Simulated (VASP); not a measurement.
Consider the following.

```
SmCl2
1.0
    7.03619     0.00000     0.00000
    0.00000     7.03619     0.00000
    0.00000     0.00000     3.50225
Sm Cl
2 4
Cartesian
  0.00000   0.00000   0.00000
  3.51810   3.51810   1.75113
  1.96443   1.96443   0.00000
  5.07176   5.07176   0.00000
  1.55366   5.48253   1.75113
  5.48253   1.55366   1.75113
```

Computed with PBEsol GGA, VASP's PBE PAW potentials (set 64) (plane waves; VASP). Settings: 300 eV cut-off, 3×3×6 Γ-centred mesh, Fermi-Dirac smearing of 0.14 eV, potentials Sm Cl.

At this cut-off the stress carries a Pulay error, which pulls relaxed volumes low. The run has a spin-polarised start. Other spin orders were not tried in this run.

Task: The ions, cell shape and volume are relaxed. Give the cell that the relaxation ends in.

Result: 
```
SmCl2
1.0
    6.79832     0.00000     0.00000
    0.00000     6.79832     0.00000
    0.00000     0.00000     3.82143
Sm Cl
2 4
Cartesian
  6.79832   6.79832   3.82143
  3.39916   3.39916   1.91072
  1.97476   1.97476   0.00000
  4.82356   4.82356   0.00000
  1.42440   5.37393   1.91072
  5.37393   1.42440   1.91072
```
Space group P4_2/mnm (136), at a tolerance of 0.03 Å. The cell ends with 12.00 μB, on the sites 5.62 5.62 -0.03 -0.03 -0.03 -0.03 μB.

Task: How do energy and volume change from the first to the last step?

Result: The energy (σ→0) changes by -47.0 meV/atom and the volume by +1.9 %, in 13 ionic steps.

The structure is a hypothetical rutile-type cell from a computed database; real SmCl2 has the orthorhombic PbCl2 type. No Hubbard U was set on the Sm 4f shell, and the run ends metallic with partly filled 4f levels, whereas real SmCl2 is an insulator; the relaxed cell belongs to that metallic state. This run relaxes it. Symmetry was kept, so distortions that lower it aren't found. The k-mesh is coarse (spacing up to 0.31 per Å, 2π included), so the numbers may not be converged in it. The run is one of a series of settings (EDIFFG = -0.01, IBRION = 2, ISIF = 3, NSW = 50 against the base run), some of them coarse on purpose.
